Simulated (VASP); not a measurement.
# YTl (Pm-3m) in VASP: electric field gradients with PBEsol

Aim: the electric field gradients of YTl with PBEsol.

All numbers are computed with VASP 6.6.1; they aren't measurements. Logs are shortened: lines on timing, memory, paths and dates and some standing lists are left out, and cuts for length are marked.

### Step 1. The cell of the first run

It takes space group Pm-3m (No. 221, cubic). The conventional cell has a = 2.895 Å, b = 2.895 Å, c = 2.895 Å, α = 90.00°, β = 90.00°, γ = 90.00°. Y (site symmetry m-3m) has 8 Tl at 2.51 Å and 6 Y at 2.89 Å within 3.3 Å. Tl (site symmetry m-3m) has 8 Y at 2.51 Å and 6 Tl at 2.89 Å within 3.3 Å.

### Step 2. Electric field gradients, PBEsol (12.13 Å³/atom)

The input, INCAR:

```
PREC = Accurate
ENCUT = 520
EDIFF = 1E-8
ISMEAR = -1
SIGMA = 0.05
LREAL = False
LASPH = True
NELM = 80
ALGO = Normal
ISIF = 2
LWAVE = False
LCHARG = False
GGA = PS
LEFG = True
NBANDS = 19
```

The input, KPOINTS:

```
Automatic mesh
0
Gamma
  10 10 10
```

The input, POSCAR:

```
YTl
1.0
    2.8948129104      0.0000000000      0.0000000000
    0.0000000000      2.8948129104      0.0000000000
    0.0000000000      0.0000000000      2.8948129104
Y Tl
1 1
Direct
    0.5000000000      0.5000000000      0.5000000000
    0.0000000000      0.0000000000      0.0000000000
```

Potentials or basis: VASP PAW PBE potentials, release 64 (Y_sv, Tl_d).

Launch:

```bash
$ cat potpaw_PBE.64/Y_sv/POTCAR potpaw_PBE.64/Tl_d/POTCAR > POTCAR
$ mpirun -np 1 vasp_std > vasp.out
```

OUTCAR:

```text
PREC = Accurate
   ENCUT = 520
   EDIFF = 1E-8
   ISMEAR = -1
   LREAL = False
   LASPH = True
   NELM = 80
   ISIF = 2
   GGA = PS

 ion  position               nearest neighbor table
   1  0.500  0.500  0.500-   2 2.51   2 2.51   2 2.51   2 2.51   2 2.51   2 2.51   2 2.51   2 2.51

   2  0.000  0.000  0.000-   1 2.51   1 2.51   1 2.51   1 2.51   1 2.51   1 2.51   1 2.51   1 2.51

  LATTYP: Found a simple cubic cell.
 ALAT       =     2.8948129104

  Lattice vectors:

 A1 = (   2.8948129104,   0.0000000000,   0.0000000000)
 A2 = (   0.0000000000,   2.8948129104,   0.0000000000)
 A3 = (   0.0000000000,   0.0000000000,   2.8948129104)

Analysis of symmetry for initial positions (statically):
=====================================================================
 Subroutine PRICEL returns:
 Original cell was already a primitive cell.

 Routine SETGRP: Setting up the symmetry group for a
 simple cubic supercell.

 Subroutine GETGRP returns: Found 48 space group operations
 (whereof 48 operations were pure point group operations)
 out of a pool of 48 trial point group operations.

The static configuration has the point symmetry O_h .

Analysis of symmetry for dynamics (positions and initial velocities):
=====================================================================
 Subroutine PRICEL returns:
 Original cell was already a primitive cell.

 Routine SETGRP: Setting up the symmetry group for a
 simple cubic supercell.

 Subroutine GETGRP returns: Found 48 space group operations
 (whereof 48 operations were pure point group operations)
 out of a pool of 48 trial point group operations.

The dynamic configuration has the point symmetry O_h .

 Subroutine INISYM returns: Found 48 space group operations
 (whereof 48 operations are pure point group operations),
 and found     1 'primitive' translations

----------------------------------------------------------------------------------------

                                     Primitive cell

  volume of cell :      24.2584

  direct lattice vectors                    reciprocal lattice vectors
[... 114 lines left out ...]
   AEXX    =    0.0000 exact exchange contribution
   IVDW    =     0    specifies the selected vdW correction
   LEPSILON=     F    determine dielectric tensor
   LRPA    =     F    only Hartree local field effects (RPA)
 non-spin polarized calculation
  energy-cutoff  :      520.00
  volume of cell :       24.26
 maximum number of plane-waves:       672
 NGX is ok and might be reduce to    24
   NGX = 11   NGY = 11   NGZ = 11

 number of electron      24.0000002 magnetization

 Free energy of the ion-electron system (eV)
  ---------------------------------------------------
  ext. energy  EPLUGINS =         0.00000000
  ---------------------------------------------------
  free energy    TOTEN  =         1.20790175 eV

  energy without entropy =        1.21358926  energy(sigma->0) =        1.21074551

 E-fermi :  15.3080     XC(G=0): -14.8534

 val. band max:       15.2224204850   @ k =   0.5000   0.0000   0.0000
 cond. band min:      15.3123679921   @ k =   0.5000   0.4000   0.4000
 fundamental gap:      0.0899475071
 Fermi energy:        15.3080099826

 k-point     1 :       0.0000    0.0000    0.0000
  band No.  band energies     occupation
      1     -26.6905      2.00000
      2      -6.1237      2.00000
      3      -6.1237      2.00000
      4      -6.1237      2.00000
      5      -0.5643      2.00000
      6      -0.5643      2.00000
[... 505 lines left out ...]
      6       1.0999      2.00000
[... 11 lines left out ...]
     18      27.6912      0.00000
     19      30.1418      0.00000

 [... further k-points ...]
[... 5 lines left out ...]
  --------------------------------------------------------------------------------------
  -------------------------------------------------------------------------------------
  Total       39.3329138     39.3329138     39.3329138      0.0000000     -0.0000000     -0.0000000
  in kB     2597.7969369   2597.7969369   2597.7969369      0.0000000     -0.0000000     -0.0000000
  external PRESSURE =    2597.7969369 kB  Pullay stress =       0.0000000 kB

 VOLUME and BASIS-vectors are now :
 -----------------------------------------------------------------------------
  energy-cutoff  :      520.00
  volume of cell :       24.26
      direct lattice vectors                 reciprocal lattice vectors
     2.894812910  0.000000000  0.000000000     0.345445468  0.000000000  0.000000000
     0.000000000  2.894812910  0.000000000     0.000000000  0.345445468  0.000000000
     0.000000000  0.000000000  2.894812910     0.000000000  0.000000000  0.345445468

 POSITION                                       TOTAL-FORCE (eV/Angst)
 -----------------------------------------------------------------------------------
      1.44741      1.44741      1.44741         0.000000      0.000000      0.000000
      0.00000      0.00000      0.00000         0.000000      0.000000      0.000000
 -----------------------------------------------------------------------------------
    total drift:                                0.000000      0.000000     -0.000000

  FREE ENERGIE OF THE ION-ELECTRON SYSTEM (eV)
  ---------------------------------------------------
  free  energy   TOTEN  =         1.2079017521 eV

  energy  without entropy=        1.2135892639  energy(sigma->0) =        1.21074551

 Electric field gradients (V/A^2)
---------------------------------------------------------------------
 ion       V_xx      V_yy      V_zz      V_xy      V_xz      V_yz
---------------------------------------------------------------------
   1      -0.000     0.000    -0.000     0.000    -0.000    -0.000
   2       0.000     0.000    -0.000     0.000     0.000     0.000
---------------------------------------------------------------------

 Electric field gradients after diagonalization (V/A^2)
 (convention: |V_zz| > |V_xx| > |V_yy|)
----------------------------------------------------------------------
 ion       V_xx      V_yy      V_zz     asymmetry (V_yy - V_xx)/ V_zz
----------------------------------------------------------------------
   1       0.000    -0.000    -0.000       1.278
   2       0.000    -0.000     0.000      -0.963
----------------------------------------------------------------------

           NMR quadrupolar parameters

 Cq : quadrupolar parameter    Cq=e*Q*V_zz/h
 eta: asymmetry parameters     (V_yy - V_xx)/ V_zz
 Q  : nuclear electric quadrupole moment in mb (millibarn)
----------------------------------------------------------------------
 ion       Cq(MHz)       eta       Q (mb)
----------------------------------------------------------------------
   1      -0.000       1.278       1.000
   2       0.000      -0.963       1.000
----------------------------------------------------------------------
```

OSZICAR:

```text
N       E                     dE             d eps       ncg     rms          rms(c)
DAV:   1     0.136886175246E+03    0.13689E+03   -0.13511E+04  2200   0.134E+03
DAV:   2     0.595769502866E+01   -0.13093E+03   -0.12818E+03  2360   0.316E+02
DAV:   3     0.854440596164E+00   -0.51033E+01   -0.50606E+01  2685   0.509E+01
DAV:   4     0.728126715041E+00   -0.12631E+00   -0.12618E+00  2487   0.703E+00
DAV:   5     0.726125125301E+00   -0.20016E-02   -0.20015E-02  2475   0.788E-01    0.897E+01
DAV:   6     0.114944919377E+01    0.42332E+00   -0.61247E-01  2616   0.783E+00    0.516E+01
DAV:   7     0.120236425574E+01    0.52915E-01   -0.47975E-01  3042   0.528E+00    0.274E+00
DAV:   8     0.120678945990E+01    0.44252E-02   -0.32432E-02  2291   0.175E+00    0.640E-01
DAV:   9     0.120781520567E+01    0.10257E-02   -0.39375E-03  2269   0.568E-01    0.331E-01
DAV:  10     0.120789453837E+01    0.79333E-04   -0.74556E-04  2481   0.213E-01    0.140E-01
DAV:  11     0.120790104528E+01    0.65069E-05   -0.11381E-04  2302   0.971E-02    0.797E-03
DAV:  12     0.120790181485E+01    0.76957E-06   -0.74507E-06  2340   0.264E-02    0.750E-03
DAV:  13     0.120790174499E+01   -0.69855E-07   -0.35809E-07  2539   0.486E-03    0.397E-03
DAV:  14     0.120790178178E+01    0.36790E-07   -0.97427E-08  2302   0.299E-03    0.778E-04
DAV:  15     0.120790175956E+01   -0.22225E-07   -0.40276E-09  1428   0.597E-04    0.145E-04
DAV:  16     0.120790174808E+01   -0.11480E-07   -0.11795E-09  1214   0.248E-04    0.918E-05
DAV:  17     0.120790175211E+01    0.40291E-08   -0.14237E-10  1205   0.930E-05
   1 F= 0.12079018E+01 E0= 0.12107455E+01  d E =-.568751E-02
```

stdout:

```text
POSCAR found type information on POSCAR Y Tl
 POSCAR found :  2 types and       2 ions
 scaLAPACK will be used
 -----------------------------------------------------------------------------
|                                                                             |
|                                                                             |
|     You enforced a specific xc type in the INCAR file but a different       |
|     I HOPE YOU KNOW WHAT YOU ARE DOING!                                     |
|                                                                             |
 -----------------------------------------------------------------------------

 LDA part: xc-table for (Slater+PW92), standard interpolation
 POSCAR, INCAR and KPOINTS ok, starting setup
 FFT: planning ... GRIDC
 FFT: planning ... GRID_SOFT
 FFT: planning ... GRID
 WAVECAR not read
 entering main loop
ion   1

ion   2
```

It took 30 s on 1 thread of AMD EPYC 7R13 (Zen 3), shared host; peak memory 0.14 GiB.

Results:

* Free energy: 1.2079 eV
* Pressure: 259.8 GPa
* Band gap on the k mesh: zero (bands 12 and 13 overlap by 2.91 eV)
* Largest electric field gradient by atom: under 0.05 V/Å² on every atom

Caveat: the cell stands under pressure; the PAW data sets were made with another functional, which shifts forces and pressure a little; spin-orbit coupling is left out, which moves the levels of the heavy elements.

The gap in the log of VASP goes by the Fermi energy; the results here count the filled bands.